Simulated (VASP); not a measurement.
Level of theory: rev-vdW-DF2, VASP's PBE PAW potentials (set 64) (plane waves; VASP).

A VASP calculation is set up with these files.

File POSCAR:
```
Yb
1
    0.0000000000     2.6547422713     2.6547422713
    2.6547422713     0.0000000000     2.6547422713
    2.6547422713     2.6547422713     0.0000000000
Yb
1
Direct
  0.0000000000   0.0000000000   0.0000000000
```

**INCAR**
```
AGGAC  =  0.0
ALGO  =  Normal
EDIFF  =  1E-7
ENCUT  =  520
GGA  =  MK
ICHARG  =  11
ISMEAR  =  0
LASPH  =  .TRUE.
LCHARG  =  .FALSE.
LMAXMIX  =  6
LORBIT  =  11
LREAL  =  .FALSE.
LUSE_VDW  =  .TRUE.
LWAVE  =  .FALSE.
NELM  =  100
PARAM1  =  0.1234568
PARAM2  =  0.7114
PREC  =  Accurate
SIGMA  =  0.05
SYSTEM  =  Yb
ZAB_VDW  =  -1.8867
```

### KPOINTS
```
k-points along high-symmetry lines
15
Line-mode
Reciprocal
  0.000000   0.000000   0.000000 ! GAMMA
  0.500000   0.000000   0.500000 ! X

  0.500000   0.000000   0.500000 ! X
  0.625000   0.250000   0.625000 ! U

  0.375000   0.375000   0.750000 ! K
  0.000000   0.000000   0.000000 ! GAMMA

  0.000000   0.000000   0.000000 ! GAMMA
  0.500000   0.500000   0.500000 ! L

  0.500000   0.500000   0.500000 ! L
  0.500000   0.250000   0.750000 ! W

  0.500000   0.250000   0.750000 ! W
  0.500000   0.000000   0.500000 ! X
```

POTCAR, in this order: Yb_2 (PBE.64 set). Program: vasp_std. Read from the step before: CHGCAR.

What VASP printed:

File OSZICAR:
```
       N       E                     dE             d eps       ncg     rms          rms(c)
DAV:   1     0.500223922550E+01    0.50022E+01   -0.44479E+03  1488   0.868E+02
DAV:   2     0.375280817103E+00   -0.46270E+01   -0.45334E+01  1768   0.508E+01
DAV:   3     0.343262011562E+00   -0.32019E-01   -0.31940E-01  2192   0.471E+00
DAV:   4     0.343208745878E+00   -0.53266E-04   -0.53265E-04  1880   0.138E-01
DAV:   5     0.343208725578E+00   -0.20300E-07   -0.20215E-07  2000   0.347E-03
DAV:   6     0.343208725597E+00    0.19099E-10   -0.50617E-10  1936   0.139E-04
   1 F= 0.34320873E+00 E0= 0.34414028E+00  d E =-.186311E-02
```

OUTCAR:
```
 val. band max:        1.5929435145   @ k =   0.5000   0.3214   0.6786

 cond. band min:       1.6147506927   @ k =   0.3482   0.3482   0.6964



 k-point     1 :       0.0000    0.0000    0.0000
  band No.  band energies     occupation
      1     -21.4337      2.00000
      2     -21.4337      2.00000
      3     -21.4337      2.00000
      4      -3.4998      2.00000
      5       4.6256      0.00000
      6       4.6256      0.00000
      7       4.6256      0.00000
      8       6.7461      0.00000

 k-point     2 :       0.0357    0.0000    0.0357
  band No.  band energies     occupation
      1     -21.4380      2.00000
      2     -21.4352      2.00000
      3     -21.4352      2.00000
      4      -3.4608      2.00000
      5       4.5630      0.00000
      6       4.6451      0.00000
      7       4.6451      0.00000
      8       6.6680      0.00000

 k-point     3 :       0.0714    0.0000    0.0714
  band No.  band energies     occupation
      1     -21.4504      2.00000
      2     -21.4397      2.00000
      3     -21.4397      2.00000
      4      -3.3445      2.00000
      5       4.3889      0.00000
      6       4.7038      0.00000
      7       4.7038      0.00000
      8       6.4429      0.00000

 k-point     4 :       0.1071    0.0000    0.1071
  band No.  band energies     occupation
      1     -21.4704      2.00000
      2     -21.4469      2.00000
      3     -21.4469      2.00000
      4      -3.1534      2.00000
      5       4.1353      0.00000
      6       4.8024      0.00000
      7       4.8024      0.00000
      8       6.0969      0.00000

 k-point     5 :       0.1429    0.0000    0.1429
  band No.  band energies     occupation
      1     -21.4965      2.00000
      2     -21.4565      2.00000
      3     -21.4565      2.00000
      4      -2.8915      2.00000
      5       3.8369      0.00000
      6       4.9417      0.00000
      7       4.9417      0.00000
      8       5.6683      0.00000
...
```

The 4f electrons are frozen in the core of the lanthanide potential, so the filled 4f shell of divalent Yb is missing from the bands. The band edges are taken only over the sampled points of the path, without spin–orbit coupling, so the tiny gap between them doesn't make Yb an insulator: at ambient pressure fcc Yb is a metal. The density is held fixed in this step, so its total energy and stress have no physical meaning.

The compound is Yb in the fcc structure. It was relaxed first, which changed the volume by -9 %.
